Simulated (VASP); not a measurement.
# LaN (Pm-3m) in VASP: a series of runs

Runs on LaN. Level: PBE. Tasks: single point.

Everything below comes from runs of VASP 6.6.1. Logs are shortened: lines on timing, memory, paths and dates and some standing lists are left out, and cuts for length are marked.

## (1) The structure

It takes space group Pm-3m (No. 221, cubic). Conventional cell: a = 3.414 Å, b = 3.414 Å, c = 3.414 Å, α = 90.00°, β = 90.00°, γ = 90.00°. La (site symmetry m-3m) is surrounded by 8 N at 2.96 Å. Around N (site symmetry m-3m) lie 8 La at 2.96 Å.

The cell was built by a generator and needn't be a form met in nature.

## (2) Single point, PBE

Input file INCAR:

```
SYSTEM = LaN
PREC = Accurate
ENCUT = 520
EDIFF = 1E-6
ISMEAR = -1
SIGMA = 0.0853
LREAL = .False.
LASPH = .True.
NELM = 60
ALGO = Normal
ISIF = 2
LWAVE = .False.
LCHARG = .False.
GGA = PE
NBANDS = 15
```

Input file KPOINTS:

```
regular mesh
0
Gamma
  5 5 5
  0 0 0
```

Input file POSCAR:

```
LaN
1.0
    3.4143230000      0.0000000000      0.0000000000
    0.0000000000      3.4143230000      0.0000000000
    0.0000000000      0.0000000000      3.4143230000
La N
1 1
Direct
    0.5000000000      0.5000000000      0.5000000000
    0.0000000000      0.0000000000      0.0000000000
```

Potentials or basis: VASP PAW PBE potentials, release 64 (La, N).

Command:

```
cat potpaw_PBE.64/La/POTCAR potpaw_PBE.64/N/POTCAR > POTCAR
mpirun -np 1 vasp_std > vasp.out
```

OUTCAR:

```text
SYSTEM = LaN
   PREC = Accurate
   ENCUT = 520
   EDIFF = 1E-6
   ISMEAR = -1
   LREAL = .False.
   LASPH = .True.
   NELM = 60
   ISIF = 2
   GGA = PE

 ion  position               nearest neighbor table
   1  0.500  0.500  0.500-
   2  0.000  0.000  0.000-

  LATTYP: Found a simple cubic cell.
 ALAT       =     3.4143230000

  Lattice vectors:

 A1 = (   3.4143230000,   0.0000000000,   0.0000000000)
 A2 = (   0.0000000000,   3.4143230000,   0.0000000000)
 A3 = (   0.0000000000,   0.0000000000,   3.4143230000)

Analysis of symmetry for initial positions (statically):
=====================================================================
 Subroutine PRICEL returns:
 Original cell was already a primitive cell.

 Routine SETGRP: Setting up the symmetry group for a
 simple cubic supercell.

 Subroutine GETGRP returns: Found 48 space group operations
 (whereof 48 operations were pure point group operations)
 out of a pool of 48 trial point group operations.

The static configuration has the point symmetry O_h .

Analysis of symmetry for dynamics (positions and initial velocities):
=====================================================================
 Subroutine PRICEL returns:
 Original cell was already a primitive cell.

 Routine SETGRP: Setting up the symmetry group for a
 simple cubic supercell.

 Subroutine GETGRP returns: Found 48 space group operations
 (whereof 48 operations were pure point group operations)
 out of a pool of 48 trial point group operations.

The dynamic configuration has the point symmetry O_h .

 Subroutine INISYM returns: Found 48 space group operations
 (whereof 48 operations are pure point group operations),
 and found     1 'primitive' translations

----------------------------------------------------------------------------------------

                                     Primitive cell

  volume of cell :      39.8028

  direct lattice vectors                    reciprocal lattice vectors
     3.414323000  0.000000000  0.000000000     0.292883831  0.000000000  0.000000000
     0.000000000  3.414323000  0.000000000     0.000000000  0.292883831  0.000000000
     0.000000000  0.000000000  3.414323000     0.000000000  0.000000000  0.292883831

  length of vectors
     3.414323000  3.414323000  3.414323000     0.292883831  0.292883831  0.292883831

  position of ions in fractional coordinates (direct lattice)
     0.500000000  0.500000000  0.500000000
     0.000000000  0.000000000  0.000000000

  ion indices of the primitive-cell ions
   primitive index   ion index
                 1           1
                 2           2

----------------------------------------------------------------------------------------

 KPOINTS: regular mesh

Automatic generation of k-mesh.
 Grid dimensions read from file:
 generate k-points for:    5    5    5

 Generating k-lattice:

  Cartesian coordinates                     Fractional coordinates (reciprocal lattice)
     0.058576766  0.000000000  0.000000000     0.200000000  0.000000000  0.000000000
     0.000000000  0.058576766  0.000000000     0.000000000  0.200000000  0.000000000
     0.000000000  0.000000000  0.058576766     0.000000000  0.000000000  0.200000000

  Length of vectors
     0.058576766  0.058576766  0.058576766

  Shift w.r.t. Gamma in fractional coordinates (k-lattice)
     0.000000000  0.000000000  0.000000000

 Subroutine IBZKPT returns following result:
 ===========================================

 Found     10 irreducible k-points:

 Following reciprocal coordinates:
            Coordinates               Weight
  0.000000  0.000000  0.000000      1.000000
  0.200000  0.000000  0.000000      6.000000
  0.400000  0.000000  0.000000      6.000000
  0.200000  0.200000  0.000000     12.000000
  0.400000  0.200000  0.000000     24.000000
  0.400000  0.400000  0.000000     12.000000
  0.200000  0.200000  0.200000      8.000000
  0.400000  0.200000  0.200000     24.000000
  0.400000  0.400000  0.200000     24.000000
  0.400000  0.400000  0.400000      8.000000
   k-points           NKPTS =     10   k-points in BZ     NKDIM =     10   number of bands    NBANDS=     15
   number of dos      NEDOS =    301   number of ions     NIONS =      2
   total plane-waves  NPLWV =  21952
   dimension x,y,z NGX =    28 NGY =   28 NGZ =   28
   dimension x,y,z NGXF=    56 NGYF=   56 NGZF=   56
   ions per type =               1   1
   NGX,Y,Z   is equivalent  to a cutoff of  13.63, 13.63, 13.63 a.u.
   NGXF,Y,Z  is equivalent  to a cutoff of  27.27, 27.27, 27.27 a.u.
 SYSTEM =  LaN
   PREC   = accura    normal or accurate (medium, high low for compatibility)
   ISTART =      0    job   : 0-new  1-cont  2-samecut
   ICHARG =      2    charge: 1-file 2-atom 10-const
   ISPIN  =      1    spin polarized calculation?
   LNONCOLLINEAR =      F non collinear calculations
   LSORBIT =      F    spin-orbit coupling
   LASPH  =      T    aspherical Exc in radial PAW
   ENCUT  =  520.0 eV  38.22 Ry    6.18 a.u.   6.35  6.35  6.35*2*pi/ulx,y,z
   NELM   =     60;   NELMIN=  2; NELMDL= -5     # of ELM steps
   EDIFF  = 0.1E-05   stopping-criterion for ELM
   LREAL  =      F    real-space projection
   EDIFFG = 0.1E-04   stopping-criterion for IOM
   NSW    =      0    number of steps for IOM
   IBRION =     -1    ionic relax: 0-MD 1-quasi-New 2-CG
   NFREE  =      0    steps in history (QN), initial steepest desc. (CG)
   ISIF   =      2    stress and relaxation
   ISYM   =      2    0-nonsym 1-usesym 2-fastsym
   POTIM  = 0.5000    time-step for ionic-motion
   TEBEG  =    0.0;   TEEND  =   0.0 temperature during run
   PSTRESS=    0.0 pullay stress
   NELECT =      16.0000    total number of electrons
   NUPDOWN=      -1.0000    fix difference up-down
   EMIN   =  10.00;   EMAX   =-10.00  energy-range for DOS
   EFERMI =   0.00;   METHOD = LEGACY
   ISMEAR =    -1;   SIGMA  =   0.09  broadening in eV -4-tet -1-fermi 0-gaus
   EFERMI_NEDOS =   21; number of points for ismear=-14 and -15
   IALGO  =     38    algorithm
   IMIX   =      4    mixing-type and parameters
     AMIX     =   0.40;   BMIX     =  1.00
     AMIX_MAG =   1.60;   BMIX_MAG =  1.00
  volume/ion in A,a.u.               =      19.90       134.30
  Fermi-wavevector in a.u.,A,eV,Ry     =   1.208213  2.283192 19.861499  1.459779
  Thomas-Fermi vector in A             =   2.343828
   LORBIT       =      0    0 simple, 1 ext, 2 COOP (PROOUT), +10 PAW based schemes
   GGA     = PE    functional components
[... 5 lines left out ...]
 non-spin polarized calculation
  energy-cutoff  :      520.00
  volume of cell :       39.80
 maximum number of plane-waves:      1080
 NGX is ok and might be reduce to    28
   NGX = 13   NGY = 13   NGZ = 13

 number of electron      16.0000001 magnetization

 Free energy of the ion-electron system (eV)
  ---------------------------------------------------
  ext. energy  EPLUGINS =         0.00000000
  ---------------------------------------------------
  free energy    TOTEN  =       -14.15973004 eV

  energy without entropy =      -14.13246879  energy(sigma->0) =      -14.14609942

 E-fermi :   7.6456     XC(G=0): -10.4642

 val. band max:        7.5912182565   @ k =   0.2000   0.0000   0.0000
 cond. band min:       7.7029775602   @ k =   0.0000   0.0000   0.0000
 fundamental gap:      0.1117593038
 Fermi energy:         7.6455714867

 k-point     1 :       0.0000    0.0000    0.0000
  band No.  band energies     occupation
      1     -24.9627      2.00000
      2      -7.8652      2.00000
      3      -7.8652      2.00000
      4      -7.8652      2.00000
      5      -4.3246      2.00000
      6       7.3618      1.93066
      7       7.3618      1.93066
      8       7.7030      0.67566
      9       7.7030      0.67566
     10       7.7030      0.67566
     11      10.0670      0.00000
     12      10.0670      0.00000
     13      10.0670      0.00000
     14      10.4682      0.00000
     15      10.7144      0.00000

 k-point     2 :       0.2000    0.0000    0.0000
  band No.  band energies     occupation
      1     -24.9011      2.00000
      2      -8.5838      2.00000
      3      -7.8055      2.00000
      4      -7.8055      2.00000
      5      -3.8918      2.00000
      6       6.2068      2.00000
      7       7.4581      1.80004
      8       7.4581      1.80004
      9       7.5912      1.30824
     10       8.7945      0.00000
     11       9.9624      0.00000
     12      10.0991      0.00000
     13      10.0991      0.00000
     14      10.4243      0.00000
     15      10.6141      0.00000

 k-point     3 :       0.4000    0.0000    0.0000
  band No.  band energies     occupation
      1     -24.7983      2.00000
      2      -9.5069      2.00000
      3      -7.7062      2.00000
      4      -7.7062      2.00000
      5      -3.3410      2.00000
      6       4.8549      2.00000
      7       7.0246      1.99862
      8       7.0246      1.99862
      9       8.0683      0.01399
     10       9.6992      0.00000
     11       9.7892      0.00000
     12      10.1399      0.00000
     13      10.1399      0.00000
     14      10.3581      0.00000
     15      10.5618      0.00000
[... 91 lines left out ...]
 k-point     9 :       0.4000    0.4000    0.2000
  band No.  band energies     occupation
      1     -24.5852      2.00000
      2      -9.0317      2.00000
      3      -8.9802      2.00000
      4      -8.0943      2.00000
      5      -3.7337      2.00000
      6       5.4824      2.00000
      7       5.8050      2.00000
      8       6.5995      1.99999
      9       9.7419      0.00000
     10       9.9641      0.00000
     11       9.9911      0.00000
     12      10.3165      0.00000
     13      10.3666      0.00000
     14      10.4436      0.00000
     15      10.4751      0.00000

 k-point    10 :       0.4000    0.4000    0.4000
  band No.  band energies     occupation
      1     -24.4911      2.00000
      2      -8.8755      2.00000
      3      -8.8384      2.00000
      4      -8.8384      2.00000
      5      -3.5923      2.00000
      6       4.7418      2.00000
      7       4.7418      2.00000
      8       5.2678      2.00000
      9      10.0498      0.00000
     10      10.0498      0.00000
     11      10.0844      0.00000
     12      10.3761      0.00000
     13      10.4343      0.00000
     14      10.4610      0.00000
     15      10.4610      0.00000

------------------------ aborting loop because EDIFF is reached ----------------------------------------

  FORCE on cell =-STRESS in cart. coord.  units (eV):
  Direction    XX          YY          ZZ          XY          YZ          ZX
  --------------------------------------------------------------------------------------
  -------------------------------------------------------------------------------------
  Total       -4.2669776     -4.2669776     -4.2669776     -0.0000000      0.0000000     -0.0000000
  in kB     -171.7580653   -171.7580653   -171.7580653     -0.0000000      0.0000000     -0.0000000
  external PRESSURE =    -171.7580653 kB  Pullay stress =       0.0000000 kB

 VOLUME and BASIS-vectors are now :
 -----------------------------------------------------------------------------
  energy-cutoff  :      520.00
  volume of cell :       39.80
      direct lattice vectors                 reciprocal lattice vectors
     3.414323000  0.000000000  0.000000000     0.292883831  0.000000000  0.000000000
     0.000000000  3.414323000  0.000000000     0.000000000  0.292883831  0.000000000
     0.000000000  0.000000000  3.414323000     0.000000000  0.000000000  0.292883831

 POSITION                                       TOTAL-FORCE (eV/Angst)
 -----------------------------------------------------------------------------------
      1.70716      1.70716      1.70716         0.000000      0.000000      0.000000
      0.00000      0.00000      0.00000         0.000000      0.000000      0.000000
 -----------------------------------------------------------------------------------
    total drift:                               -0.000000      0.000000      0.000000

  FREE ENERGIE OF THE ION-ELECTRON SYSTEM (eV)
  ---------------------------------------------------
  free  energy   TOTEN  =       -14.1597300409 eV

  energy  without entropy=      -14.1324687938  energy(sigma->0) =      -14.14609942
```

Run time: 18 s. Hardware: 1 thread of Intel Xeon Platinum 8488C (Sapphire Rapids), shared host; peak memory 0.16 GiB.

What came out:

```
Free energy            : -14.1597 eV
Pressure               : -17.2 GPa
Band gap on the k mesh : none (metal or under the smearing width)
```

Caveat: the k mesh is coarse (spacing up to 0.37 Å⁻¹), so the values aren't converged; so large a pressure means that the cell lies far from this level's equilibrium, or that cutoff or potentials fall short. Spin-orbit coupling is left out, which matters for the levels of La.

## (3) Single point, PBE

Input file INCAR:

```
  ALGO = Normal
  EDIFF = 1E-7
  ENCUT = 520
  GGA = PE
  ISIF = 2
  ISMEAR = 1
  LASPH = True
  LCHARG = False
  LREAL = False
  LWAVE = False
  NBANDS = 15
  NELM = 60
  PREC = Accurate
  SIGMA = 0.025
```

Input file KPOINTS:

```
k-points
0
Gamma
  5 5 5
```

POSCAR is that of step 2.

Potentials or basis: VASP PAW PBE potentials, release 64 (La, N).

Command:

```
cat potpaw_PBE.64/La/POTCAR potpaw_PBE.64/N/POTCAR > POTCAR
mpirun -np 1 vasp_std > vasp.out
```

It took 18 s on 1 thread of Intel Xeon Platinum 8488C (Sapphire Rapids), shared host; peak memory 0.16 GiB.

The run converged. Its results:

- Free energy: -14.1435 eV
- Pressure: -17.2 GPa
- Band gap on the k mesh: none (metal or under the smearing width)

Levels at points of the mesh, in eV from the Fermi level:
```tsv
k point	band 6	band 7	band 8	band 9	band 10	band 11
(0.00, 0.00, 0.00)	-0.21	-0.21	0.18	0.18	0.18	2.50
```

Caveat: the k mesh is coarse (spacing up to 0.37 Å⁻¹), so the values aren't converged; so large a pressure means that the cell lies far from this level's equilibrium, or that cutoff or potentials fall short. Spin-orbit coupling is left out, which matters for the levels of La.

## (4) Single point, PBE

Input file INCAR:

```
SYSTEM = LaN
PREC = Accurate ; ENCUT = 520
EDIFF = 1E-6 ; ISMEAR = -1
SIGMA = 0.0853 ; LREAL = .FALSE.
LASPH = .TRUE. ; NELM = 100
ALGO = Normal ; ISIF = 2
LWAVE = .FALSE. ; LCHARG = .TRUE.
GGA = PE ; LELF = .TRUE.
LVHAR = .TRUE. ; NBANDS = 15
ISYM = 0
```

Input file KPOINTS:

```
Automatic mesh
0
G
  5 5 5
  0 0 0
```

POSCAR is that of step 3.

Potentials or basis: VASP PAW PBE potentials, release 64 (La, N).

Command:

```
cat potpaw_PBE.64/La/POTCAR potpaw_PBE.64/N/POTCAR > POTCAR
mpirun -np 1 vasp_std > vasp.out
```

OUTCAR:

```text
SYSTEM = LaN
   PREC = Accurate
   ENCUT = 520
   EDIFF = 1E-6
   ISMEAR = -1
   LREAL = .FALSE.
   LASPH = .TRUE.
   NELM = 100
   ISIF = 2
   GGA = PE
   ISYM = 0

 ion  position               nearest neighbor table
   1  0.500  0.500  0.500-
   2  0.000  0.000  0.000-

IMPORTANT INFORMATION: All symmetrisations will be switched off!
NOSYMM: (Re-)initialisation of all symmetry stuff for point group C_1.

----------------------------------------------------------------------------------------

                                     Primitive cell

  volume of cell :      39.8028

  direct lattice vectors                    reciprocal lattice vectors
     3.414323000  0.000000000  0.000000000     0.292883831  0.000000000  0.000000000
     0.000000000  3.414323000  0.000000000     0.000000000  0.292883831  0.000000000
     0.000000000  0.000000000  3.414323000     0.000000000  0.000000000  0.292883831

  length of vectors
     3.414323000  3.414323000  3.414323000     0.292883831  0.292883831  0.292883831

  position of ions in fractional coordinates (direct lattice)
     0.500000000  0.500000000  0.500000000
     0.000000000  0.000000000  0.000000000

  ion indices of the primitive-cell ions
[... 140 lines left out ...]
      8       7.7030      0.67557
      9       7.7030      0.67556
     10       7.7030      0.67554
     11      10.0671      0.00000
     12      10.0671      0.00000
     13      10.0671      0.00000
     14      10.4683      0.00000
[... 401 lines left out ...]
      2      -9.3627      2.00000
      3      -8.2800      2.00000
      4      -7.6552      2.00000
      5      -3.4995      2.00000
      6       5.3924      2.00000
      7       6.7405      1.99995
      8       7.1943      1.98997
      9       8.7973      0.00000
     10       9.8033      0.00000
     11       9.9221      0.00000
     12      10.0634      0.00000
     13      10.2137      0.00000
     14      10.3954      0.00000
     15      10.4525      0.00000

 [... further k-points ...]

------------------------ aborting loop because EDIFF is reached ----------------------------------------

  FORCE on cell =-STRESS in cart. coord.  units (eV):
  Direction    XX          YY          ZZ          XY          YZ          ZX
  --------------------------------------------------------------------------------------
  -------------------------------------------------------------------------------------
  Total       -4.2692470     -4.2692417     -4.2692182      0.0000143     -0.0000121      0.0000100
  in kB     -171.8494139   -171.8491983   -171.8482522      0.0005762     -0.0004852      0.0004045
  external PRESSURE =    -171.8489548 kB  Pullay stress =       0.0000000 kB

 VOLUME and BASIS-vectors are now :
 -----------------------------------------------------------------------------
  energy-cutoff  :      520.00
  volume of cell :       39.80
      direct lattice vectors                 reciprocal lattice vectors
     3.414323000  0.000000000  0.000000000     0.292883831  0.000000000  0.000000000
     0.000000000  3.414323000  0.000000000     0.000000000  0.292883831  0.000000000
     0.000000000  0.000000000  3.414323000     0.000000000  0.000000000  0.292883831

 POSITION                                       TOTAL-FORCE (eV/Angst)
 -----------------------------------------------------------------------------------
      1.70716      1.70716      1.70716         0.000015      0.000004      0.000009
      0.00000      0.00000      0.00000        -0.000015     -0.000004     -0.000009
 -----------------------------------------------------------------------------------
    total drift:                               -0.000024     -0.000008     -0.000018

  FREE ENERGIE OF THE ION-ELECTRON SYSTEM (eV)
  ---------------------------------------------------
  free  energy   TOTEN  =       -14.1597299677 eV

  energy  without entropy=      -14.1324676134  energy(sigma->0) =      -14.14609879
```

stdout:

```text
POSCAR found type information on POSCAR LaN
 POSCAR found :  2 types and       2 ions
 scaLAPACK will be used
 LDA part: xc-table for (Slater+PW92), standard interpolation
 POSCAR, INCAR and KPOINTS ok, starting setup
 FFT: planning ... GRIDC
 FFT: planning ... GRID_SOFT
 FFT: planning ... GRID
 WAVECAR not read
 entering main loop
```

It took 60 s on 1 thread of Intel Xeon Platinum 8488C (Sapphire Rapids), shared host; peak memory 0.2 GiB.

What came out:

```yaml
Free_energy: -14.1597 eV
Pressure: -17.2 GPa
Band_gap_on_the_k_mesh: none (metal or under the smearing width)
```

Caveat: the k mesh is coarse (spacing up to 0.37 Å⁻¹), so the values aren't converged; so large a pressure means that the cell lies far from this level's equilibrium, or that cutoff or potentials fall short.
